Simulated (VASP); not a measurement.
A run of VASP 6.6.1 is set up as follows.

File INCAR:

```
SYSTEM = SnSeS
PREC = Accurate
ENCUT = 520
EDIFF = 1E-6
ISMEAR = 0
SIGMA = 0.01
LREAL = .FALSE.
LASPH = .TRUE.
NELM = 100
ALGO = Fast
ISIF = 2
LWAVE = .FALSE.
LCHARG = .TRUE.
LDIPOL = .TRUE.
IDIPOL = 3
DIPOL = 0.5 0.5 0.500
GGA = PE
IVDW = 12
LELF = .TRUE.
LVHAR = .TRUE.
LVACPOTAV = .TRUE.
NBANDS = 20
```

The input KPOINTS:

```
Automatic mesh
0
G
  12 12 1
  0 0 0
```

The input POSCAR:

```
SnSeS
1.0
    3.7680000000      0.0000000000      0.0000000000
   -1.8840000000      3.2631837215      0.0000000000
    0.0000000000      0.0000000000     32.0000000000
Sn S Se
1 1 1
Direct
    0.0000000000      0.0000000000      0.5019334797
    0.3333333333      0.6666666667      0.5566638381
    0.3333333333      0.6666666667      0.4416638381
```

Potentials or basis: VASP PAW PBE potentials, release 64 (Sn_d, S, Se).

Command:

```console
$ cat potpaw_PBE.64/Sn_d/POTCAR potpaw_PBE.64/S/POTCAR potpaw_PBE.64/Se/POTCAR > POTCAR
$ mpirun -np 1 vasp_std > vasp.out
```

Task: Predict the band gap on the k mesh.

Result: None (metal or under the smearing width).

Task: Estimate the dispersion energy per atom.

Result: -0.223 eV.

Forces in eV/Å, atoms in the order of the input:
```
Sn   0.000  0.000  0.325
S    0.000  0.000 -1.777
Se   0.000  0.000  1.452
```

The PBE+D3(BJ) single point behind this (3 atoms in its input) took 2.3 min of wall time on one MPI rank of AMD EPYC 9R45 (Zen 5). The host was shared with other jobs, which can slow a run.
